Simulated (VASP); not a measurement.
Consider the following.

```yaml
crystal:
  lattice:
    - [0.00000, 1.90000, 1.90000]
    - [1.90000, 0.00000, 1.90000]
    - [1.90000, 1.90000, 0.00000]
  atoms:
    - { symbol: Rh, position: [0.00000, 0.00000, 0.00000] }
```

These are r2SCAN meta-GGA, VASP's PBE PAW potentials (set 64) (plane waves; VASP) values and carry that method's errors. Settings: 480 eV cut-off, 16×16×16 Γ-centred mesh, first-order Methfessel-Paxton smearing of 0.10 eV, potentials Rh_pv.

Each relaxation starts from this cell, which is already under a pressure of about 1.2 GPa at this level, so volume changes from it are not changes from zero pressure. Other phases were not tried.

### Question
The cell is relaxed at 2 GPa. What happens?

### Answer
The volume per atom goes from 13.72 to 13.68 Å³ (-0.3 %), and the conventional cubic cell becomes a = b = c = 3.7966 Å, α = β = γ = 90.00°, space group Fm-3m.

### Question
The cell is relaxed at 15 GPa. What happens?

### Answer
The volume per atom goes from 13.72 to 13.14 Å³ (-4.2 %), and the conventional cubic cell becomes a = 3.746 Å, b = 3.746 Å, c = 3.746 Å, α = 90.00°, β = 90.00°, γ = 90.00°, space group Fm-3m.

The compound is Rh in the fcc structure. The cell was not relaxed at this level.
